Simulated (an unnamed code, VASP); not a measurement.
**Two plane-wave programs on BPd3Br**

```xyz
5
Lattice="4.2603 0.0000 0.0000 0.0000 4.2603 0.0000 0.0000 0.0000 4.2603" Properties=species:S:1:pos:R:3 pbc="T T T"
B     2.1302    2.1302    2.1302
Br    0.0000    0.0000    0.0000
Pd    0.0000    2.1302    2.1302
Pd    2.1302    0.0000    2.1302
Pd    2.1302    2.1302    0.0000
```

The cell was built by a generator and needn't be a form met in nature.

Alike in both runs: functional r2SCAN; k mesh 8 × 8 × 8; occupations fermi-dirac, width 0.137 eV; no spin polarisation.

The unnamed code relaxed the structure, and its values are those at the end. VASP's run is a single point on that final structure, the one shown.

|  | VASP | unnamed code |
| --- | --- | --- |
| version | VASP 6.6.1 | unnamed code |
| potentials or method | VASP PAW PBE potentials, release 64 (B, Br, Pd) | PAW plane waves |
| plane-wave cutoff (eV) | 520 | 500 |
| valence electrons in the cell | 40 | 64 |

```csv
,VASP,unnamed code,unnamed code less VASP
pressure (GPa),0.4,0.0,-0.34
```

The two sets of potentials don't hold the same shells in valence.

Caveats: the PAW data sets were made with another functional, which shifts forces and pressure a little (VASP).

Cost of the runs:

|  | unnamed code | VASP |
| --- | --- | --- |
| wall time | 54 s | not given |
| run on | 2 threads | 1 core |
| processor | Arm Neoverse V1 | AMD EPYC 9R45 (Zen 5) |
| launch command | `dft run input.yaml --threads 2 --pin off --max-ram 3584MiB --backend cpu --events-out ev --progress --plain --runs-dir out` | `mpirun -np 1 vasp_std > vasp.out` |

Each run was timed once on a host shared with other jobs, which can slow it. The unnamed code's time covers its whole relaxation, of 5 steps. The unnamed code was a development build.
